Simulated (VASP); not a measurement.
Level of theory: PBEsol GGA, VASP's PBE PAW potentials (set 64) (plane waves; VASP).

The input files of a VASP run:

INCAR:
```
! general
SYSTEM =Mg2Sn
PREC   =Accurate
ENCUT  =480
LREAL  =F
LASPH  =T

! electronic loop
EDIFF  =1E-7
NELM   =100
ALGO   =Normal
LMAXMIX=4

! smearing
ISMEAR =1
SIGMA  =0.1

! functional
GGA    =PS

! ions
IBRION =2
NSW    =40
ISIF   =3
EDIFFG =-0.01
PSTRESS=200

! output
LWAVE  =F
LCHARG =F
```

KPOINTS:
```
K-points
0
Gamma
  8 8 8
0 0 0
```

File POSCAR:
```
Mg2Sn
1
    0.0000000000     3.0879011076     3.0879011076
    3.0879011076     0.0000000000     3.0879011076
    3.0879011076     3.0879011076    -0.0000000000
Mg Sn
2 1
Direct
  0.2500000000   0.2500000000   0.2500000000
  0.7500000000   0.7500000000   0.7500000000
  0.0000000000   0.0000000000   0.0000000000
```

POTCAR, in this order: Mg Sn_d (PBE.64 set). Program: vasp_std.

Question: What will the output report for the number of irreducible k-points (NKPTS), number of bands (NBANDS), largest plane-wave count, number of space-group operations, FFT grid (NGX, NGY, NGZ)?

Answer: 
| Quantity | Value |
|---|---|
| number of irreducible k-points (NKPTS) | 29 |
| number of bands (NBANDS) | 13 |
| largest plane-wave count | 1424 |
| number of space-group operations | 48 |
| FFT grid (NGX, NGY, NGZ) | 32 × 32 × 32 |

The compound is Mg2Sn in the antifluorite structure. It was relaxed first under an external pressure of 20 GPa.
